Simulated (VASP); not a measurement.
Crystal: Ga2PN.

```
Ga N P
1.0
    -2.48966   -4.97931   -2.48966
    -4.97931    2.48966    2.48966
     0.00000    4.97931   -4.97931
Ga N P
8 4 4
Direct
  0.50000 0.25000 0.87500
  0.50000 0.25000 0.37500
  0.00000 0.00000 0.50000
  0.00000 0.00000 0.00000
  0.50000 0.75000 0.62500
  0.00000 0.50000 0.75000
  0.50000 0.75000 0.12500
  0.00000 0.50000 0.25000
  0.87500 0.31250 0.96875
  0.87500 0.31250 0.46875
  0.37500 0.06250 0.59375
  0.37500 0.06250 0.09375
  0.87500 0.81250 0.71875
  0.37500 0.56250 0.84375
  0.87500 0.81250 0.21875
  0.37500 0.56250 0.34375
```

The cell comes from a database or a generator and needn't be the stable form of this composition.

| Property | Result |
| --- | --- |
| Program | VASP 6.6.1 |
| Task | relaxation of cell and atoms |
| Functional | PBE |
| Potentials or basis | VASP PAW PBE potentials, release 64 (Ga_d, N, P) |
| Cutoff | 600 eV |
| k mesh | 5 × 4 × 4 |
| Occupations | gaussian, width 0.02 eV |
| Spin | no spin polarisation |

At the start: pressure 9.3 GPa; volume 15.43 Å³/atom.

Problem. Where does the relaxation end?

Solution. Over 26 steps the energy falls by 289.0 meV/atom and the volume is 15.84 Å³/atom (+2.6 %); space group Cm (No. 8, to 0.05 Å).

Step by step:
```
step  energy change (eV)  largest force (eV/Å)  pressure (GPa)  volume (Å³)
   1              0.0000                4.5048            9.30       246.91
   2             -3.4329                0.9746           -7.98       280.34
   3             -3.4999                1.3199           -6.51       275.69
   4             -4.3978                0.9366           -0.38       255.75
   5             -4.4030                1.0166            0.22       254.26
   6             -4.5635                0.3700            0.67       252.26
   7             -4.5692                0.3695            0.82       251.80
   8             -4.6033                0.2330           -0.42       254.38
   9             -4.6033                0.2300           -0.40       254.35
  10             -4.6148                0.1437            0.00       253.42
  11             -4.6172                0.1153            0.33       252.69
  12             -4.6222                0.0536           -0.01       253.41
  13             -4.6222                0.0580            0.02       253.35
  14             -4.6230                0.0223           -0.06       253.50
  15             -4.6231                0.0221           -0.06       253.51
  16             -4.6233                0.0183            0.06       253.28
  17             -4.6233                0.0182            0.03       253.27
  18             -4.6234                0.0122            0.01       253.33
  19             -4.6236                0.0203           -0.05       253.45
  20             -4.6237                0.0172            0.00       253.42
  21             -4.6237                0.0119            0.04       253.33
  22             -4.6238                0.0073           -0.03       253.39
  23             -4.6238                0.0055           -0.02       253.40
  24             -4.6238                0.0080           -0.02       253.40
  25             -4.6238                0.0053            0.00       253.40
  26             -4.6238                0.0045            0.00       253.39
```

Final structure:
```
CELL_PARAMETERS angstrom
-2.46959 -5.01659 -2.49994
-5.03117 2.53636 2.53632
0.00001 5.03321 -5.03311
ATOMIC_POSITIONS crystal
Ga 0.52146 0.22481 0.88037
Ga 0.52146 0.22481 0.38037
Ga 0.03752 0.03701 0.50938
Ga 0.03752 0.03701 0.00938
Ga 0.47759 0.78599 0.61940
Ga 0.96201 0.45786 0.74049
Ga 0.47759 0.78599 0.11940
Ga 0.96201 0.45786 0.24049
N 0.86710 0.29445 0.96678
N 0.86710 0.29445 0.46678
N 0.38841 0.07936 0.59711
N 0.38841 0.07936 0.09711
P 0.88111 0.81934 0.72028
P 0.36478 0.55117 0.84119
P 0.88111 0.81934 0.22028
P 0.36478 0.55117 0.34119
```

Cost: the PBE cell relaxation behind this (16 atoms in its input) needed 39 min (wall time) on 8 MPI ranks of Intel Xeon 6975P-C (Granite Rapids). The command was `mpirun -np 8 vasp_std > vasp.out`. The host was shared, so the time is rough.
